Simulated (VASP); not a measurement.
# GeBr2 (Fm-3m) in VASP: further runs

GeBr2 is run at these levels: PBEsol; tasks: single point, relaxation of cell and atoms.

Program: VASP 6.6.1. These are calculated values, not measurements. Logs are shortened: lines on timing, memory, paths and dates and some standing lists are left out, and cuts for length are marked.

## 1. The cell of the first run

It takes space group Fm-3m (No. 225, cubic). Conventional cell: a = 6.858 Å, b = 6.858 Å, c = 6.858 Å, α = 90.00°, β = 90.00°, γ = 90.00°. Within 3.9 Å of Ge (site symmetry m-3m) lie 8 Br at 2.97 Å. Within 3.9 Å of Br (site symmetry -43m) lie 4 Ge at 2.97 Å and 6 Br at 3.43 Å.

## 2. Single point, PBEsol

The input, INCAR:

```
ALGO = Normal ; EDIFF = 1E-6
ENCUT = 500 ; GGA = PS
GGA_COMPAT = False ; ISIF = 2
ISMEAR = 1 ; LASPH = True
LCHARG = False ; LREAL = False
LWAVE = False ; NBANDS = 21
NELM = 120 ; PREC = Accurate
SIGMA = 0.02
```

The input, KPOINTS:

```
k-points
0
Gamma
  4 4 4
```

The input, POSCAR:

```
GeBr2
1.0
    0.0000000000      3.4288885145      3.4288885145
    3.4288885145      0.0000000000      3.4288885145
    3.4288885145      3.4288885145      0.0000000000
Ge Br
1 2
Direct
    0.0000000000      0.0000000000      0.0000000000
    0.2500000000      0.2500000000      0.2500000000
    0.7500000000      0.7500000000      0.7500000000
```

Potentials or basis: VASP PAW PBE potentials, release 64 (Ge_d, Br).

Launch:

```bash
> cat potpaw_PBE.64/Ge_d/POTCAR potpaw_PBE.64/Br/POTCAR > POTCAR
> mpirun -np 1 vasp_std > vasp.out
```

OUTCAR:

```text
EDIFF = 1E-6
   ENCUT = 500
   GGA = PS
   ISIF = 2
   ISMEAR = 1
   LASPH = True
   LREAL = False
   NELM = 120
   PREC = Accurate

 ion  position               nearest neighbor table
   1  0.000  0.000  0.000-
   2  0.250  0.250  0.250-
   3  0.750  0.750  0.750-

  LATTYP: Found a face centered cubic cell.
 ALAT       =     6.8577770290

  Lattice vectors:

 A1 = (   0.0000000000,   3.4288885145,   3.4288885145)
 A2 = (   3.4288885145,   0.0000000000,   3.4288885145)
 A3 = (   3.4288885145,   3.4288885145,   0.0000000000)

Analysis of symmetry for initial positions (statically):
=====================================================================
 Subroutine PRICEL returns:
 Original cell was already a primitive cell.

 Routine SETGRP: Setting up the symmetry group for a
 face centered cubic supercell.

 Subroutine GETGRP returns: Found 48 space group operations
 (whereof 48 operations were pure point group operations)
 out of a pool of 48 trial point group operations.

The static configuration has the point symmetry O_h .

Analysis of symmetry for dynamics (positions and initial velocities):
=====================================================================
 Subroutine PRICEL returns:
 Original cell was already a primitive cell.

 Routine SETGRP: Setting up the symmetry group for a
 face centered cubic supercell.

 Subroutine GETGRP returns: Found 48 space group operations
 (whereof 48 operations were pure point group operations)
 out of a pool of 48 trial point group operations.

The dynamic configuration has the point symmetry O_h .

 Subroutine INISYM returns: Found 48 space group operations
 (whereof 48 operations are pure point group operations),
 and found     1 'primitive' translations

----------------------------------------------------------------------------------------

                                     Primitive cell

  volume of cell :      80.6288

  direct lattice vectors                    reciprocal lattice vectors
     0.000000000  3.428888515  3.428888515    -0.145819847  0.145819847  0.145819847
     3.428888515  0.000000000  3.428888515     0.145819847 -0.145819847  0.145819847
     3.428888515  3.428888515  0.000000000     0.145819847  0.145819847 -0.145819847

  length of vectors
     4.849180641  4.849180641  4.849180641     0.252567384  0.252567384  0.252567384

  position of ions in fractional coordinates (direct lattice)
     0.000000000  0.000000000  0.000000000
     0.250000000  0.250000000  0.250000000
     0.750000000  0.750000000  0.750000000

  ion indices of the primitive-cell ions
   primitive index   ion index
                 1           1
                 2           2
                 3           3

----------------------------------------------------------------------------------------

 KPOINTS: k-points

Automatic generation of k-mesh.
 Grid dimensions read from file:
 generate k-points for:    4    4    4

 Generating k-lattice:

  Cartesian coordinates                     Fractional coordinates (reciprocal lattice)
    -0.036454962  0.036454962  0.036454962     0.250000000  0.000000000  0.000000000
     0.036454962 -0.036454962  0.036454962     0.000000000  0.250000000  0.000000000
     0.036454962  0.036454962 -0.036454962     0.000000000  0.000000000  0.250000000

  Length of vectors
     0.063141846  0.063141846  0.063141846

  Shift w.r.t. Gamma in fractional coordinates (k-lattice)
     0.000000000  0.000000000  0.000000000

 Subroutine IBZKPT returns following result:
 ===========================================

 Found      8 irreducible k-points:

 Following reciprocal coordinates:
            Coordinates               Weight
  0.000000  0.000000  0.000000      1.000000
  0.250000  0.000000  0.000000      8.000000
  0.500000  0.000000  0.000000      4.000000
  0.250000  0.250000  0.000000      6.000000
  0.500000  0.250000  0.000000     24.000000
 -0.250000  0.250000  0.000000     12.000000
  0.500000  0.500000  0.000000      3.000000
 -0.250000  0.500000  0.250000      6.000000
   k-points           NKPTS =      8   k-points in BZ     NKDIM =      8   number of bands    NBANDS=     21
   number of dos      NEDOS =    301   number of ions     NIONS =      3
   total plane-waves  NPLWV =  46656
   dimension x,y,z NGX =    36 NGY =   36 NGZ =   36
   dimension x,y,z NGXF=    72 NGYF=   72 NGZF=   72
   ions per type =               1   2
   NGX,Y,Z   is equivalent  to a cutoff of  12.34, 12.34, 12.34 a.u.
   NGXF,Y,Z  is equivalent  to a cutoff of  24.68, 24.68, 24.68 a.u.
 SYSTEM =  unknown system
   PREC   = accura    normal or accurate (medium, high low for compatibility)
   ISTART =      0    job   : 0-new  1-cont  2-samecut
   ICHARG =      2    charge: 1-file 2-atom 10-const
   ISPIN  =      1    spin polarized calculation?
   LNONCOLLINEAR =      F non collinear calculations
   LSORBIT =      F    spin-orbit coupling
   LASPH  =      T    aspherical Exc in radial PAW
   ENCUT  =  500.0 eV  36.75 Ry    6.06 a.u.   8.84  8.84  8.84*2*pi/ulx,y,z
   NELM   =    120;   NELMIN=  2; NELMDL= -5     # of ELM steps
   EDIFF  = 0.1E-05   stopping-criterion for ELM
   LREAL  =      F    real-space projection
   EDIFFG = 0.1E-04   stopping-criterion for IOM
   NSW    =      0    number of steps for IOM
   IBRION =     -1    ionic relax: 0-MD 1-quasi-New 2-CG
   NFREE  =      0    steps in history (QN), initial steepest desc. (CG)
   ISIF   =      2    stress and relaxation
   ISYM   =      2    0-nonsym 1-usesym 2-fastsym
   POTIM  = 0.5000    time-step for ionic-motion
   TEBEG  =    0.0;   TEEND  =   0.0 temperature during run
   PSTRESS=    0.0 pullay stress
   NELECT =      28.0000    total number of electrons
   NUPDOWN=      -1.0000    fix difference up-down
   EMIN   =  10.00;   EMAX   =-10.00  energy-range for DOS
   EFERMI =   0.00;   METHOD = LEGACY
   ISMEAR =     1;   SIGMA  =   0.02  broadening in eV -4-tet -1-fermi 0-gaus
   EFERMI_NEDOS =   21; number of points for ismear=-14 and -15
   IALGO  =     38    algorithm
   IMIX   =      4    mixing-type and parameters
     AMIX     =   0.40;   BMIX     =  1.00
     AMIX_MAG =   1.60;   BMIX_MAG =  1.00
  volume/ion in A,a.u.               =      26.88       181.37
  Fermi-wavevector in a.u.,A,eV,Ry     =   1.150705  2.174518 18.015785  1.324123
  Thomas-Fermi vector in A             =   2.287368
   LORBIT       =      0    0 simple, 1 ext, 2 COOP (PROOUT), +10 PAW based schemes
   GGA     = PS    functional components
   LHFCALC =     F    Hartree Fock is set to
   AEXX    =    0.0000 exact exchange contribution
   IVDW    =     0    specifies the selected vdW correction
   LEPSILON=     F    determine dielectric tensor
   LRPA    =     F    only Hartree local field effects (RPA)
 non-spin polarized calculation
 Methfessel and Paxton  Order N= 1 SIGMA  =   0.02
  energy-cutoff  :      500.00
  volume of cell :       80.63
 maximum number of plane-waves:      2085
   NGX = 17   NGY = 17   NGZ = 17

 number of electron      27.9999997 magnetization

 Free energy of the ion-electron system (eV)
  ---------------------------------------------------
  ext. energy  EPLUGINS =         0.00000000
  ---------------------------------------------------
  free energy    TOTEN  =        -9.77389346 eV

  energy without entropy =       -9.77394782  energy(sigma->0) =       -9.77391158

 E-fermi :   1.9492     XC(G=0):  -9.2071

 val. band max:        1.9324068621   @ k =   0.5000   0.5000   0.0000
 cond. band min:       3.5994923606   @ k =   0.2500   0.2500   0.0000
 fundamental gap:      1.6670854985
 Fermi energy:         1.9492445064

 k-point     1 :       0.0000    0.0000    0.0000
  band No.  band energies     occupation
      1     -22.5016      2.00000
      2     -22.5016      2.00000
      3     -22.5016      2.00000
      4     -22.5014      2.00000
      5     -22.5014      2.00000
      6     -12.9734      2.00000
[... 13 lines left out ...]
     20       8.9332      0.00000
     21      14.2875      0.00000

 k-point     2 :       0.2500    0.0000    0.0000
  band No.  band energies     occupation
      1     -22.5019      2.00000
      2     -22.5015      2.00000
      3     -22.5015      2.00000
      4     -22.5011      2.00000
      5     -22.5011      2.00000
      6     -12.7129      2.00000
[... 13 lines left out ...]
     20      10.0863      0.00000
     21      12.4465      0.00000

 k-point     3 :       0.5000    0.0000    0.0000
  band No.  band energies     occupation
      1     -22.5022      2.00000
      2     -22.5016      2.00000
      3     -22.5016      2.00000
      4     -22.5008      2.00000
      5     -22.5008      2.00000
      6     -12.1163      2.00000
[... 13 lines left out ...]
     20      10.4743      0.00000
     21      12.8376      0.00000

 k-point     4 :       0.2500    0.2500    0.0000
  band No.  band energies     occupation
      1     -22.5023      2.00000
      2     -22.5015      2.00000
      3     -22.5013      2.00000
      4     -22.5011      2.00000
      5     -22.5011      2.00000
      6     -12.6529      2.00000
[... 13 lines left out ...]
     20      10.7279      0.00000
     21      12.6652      0.00000

 k-point     5 :       0.5000    0.2500    0.0000
  band No.  band energies     occupation
      1     -22.5023      2.00000
      2     -22.5015      2.00000
      3     -22.5013      2.00000
      4     -22.5011      2.00000
      5     -22.5008      2.00000
      6     -12.2418      2.00000
[... 13 lines left out ...]
     20      11.7874      0.00000
     21      12.0794      0.00000

 k-point     6 :      -0.2500    0.2500    0.0000
  band No.  band energies     occupation
      1     -22.5018      2.00000
      2     -22.5017      2.00000
      3     -22.5013      2.00000
      4     -22.5011      2.00000
      5     -22.5010      2.00000
      6     -12.3601      2.00000
[... 13 lines left out ...]
     20      11.2135      0.00000
     21      13.3376      0.00000

 k-point     7 :       0.5000    0.5000    0.0000
  band No.  band energies     occupation
      1     -22.5031      2.00000
      2     -22.5016      2.00000
      3     -22.5011      2.00000
      4     -22.5006      2.00000
      5     -22.5006      2.00000
      6     -12.2668      2.00000
[... 13 lines left out ...]
     20      10.9609      0.00000
     21      13.3227      0.00000

 k-point     8 :      -0.2500    0.5000    0.2500
  band No.  band energies     occupation
      1     -22.5018      2.00000
      2     -22.5018      2.00000
      3     -22.5015      2.00000
      4     -22.5012      2.00000
      5     -22.5006      2.00000
      6     -12.0166      2.00000
[... 13 lines left out ...]
     20      11.2966      0.00000
     21      11.6502      0.00000

------------------------ aborting loop because EDIFF is reached ----------------------------------------

  FORCE on cell =-STRESS in cart. coord.  units (eV):
  Direction    XX          YY          ZZ          XY          YZ          ZX
  --------------------------------------------------------------------------------------
  -------------------------------------------------------------------------------------
  Total        0.0012108      0.0012108      0.0012108      0.0000000     -0.0000000      0.0000000
  in kB        0.0240601      0.0240601      0.0240601      0.0000000     -0.0000000      0.0000000
  external PRESSURE =       0.0240601 kB  Pullay stress =       0.0000000 kB

 VOLUME and BASIS-vectors are now :
 -----------------------------------------------------------------------------
  energy-cutoff  :      500.00
  volume of cell :       80.63
      direct lattice vectors                 reciprocal lattice vectors
     0.000000000  3.428888515  3.428888515    -0.145819847  0.145819847  0.145819847
     3.428888515  0.000000000  3.428888515     0.145819847 -0.145819847  0.145819847
     3.428888515  3.428888515  0.000000000     0.145819847  0.145819847 -0.145819847

 POSITION                                       TOTAL-FORCE (eV/Angst)
 -----------------------------------------------------------------------------------
      0.00000      0.00000      0.00000         0.000000      0.000000      0.000000
      1.71444      1.71444      1.71444         0.000000      0.000000      0.000000
      5.14333      5.14333      5.14333        -0.000000     -0.000000     -0.000000
 -----------------------------------------------------------------------------------
    total drift:                               -0.000000      0.000000      0.000000

  FREE ENERGIE OF THE ION-ELECTRON SYSTEM (eV)
  ---------------------------------------------------
  free  energy   TOTEN  =        -9.7738934597 eV

  energy  without entropy=       -9.7739478150  energy(sigma->0) =       -9.77391158
```

Run time: 10 s. Hardware: 1 thread of Intel Xeon 6975P-C (Granite Rapids), shared host; peak memory 0.19 GiB.

What came out:

```
Free energy            : -9.7739 eV
Pressure               : 0.0 GPa
Band gap on the k mesh : 1.67 eV (least direct gap 2.02 eV)
```

Caveat: the PAW data sets were made with another functional, which shifts forces and pressure a little.

(Continued in part 2 of 2.)
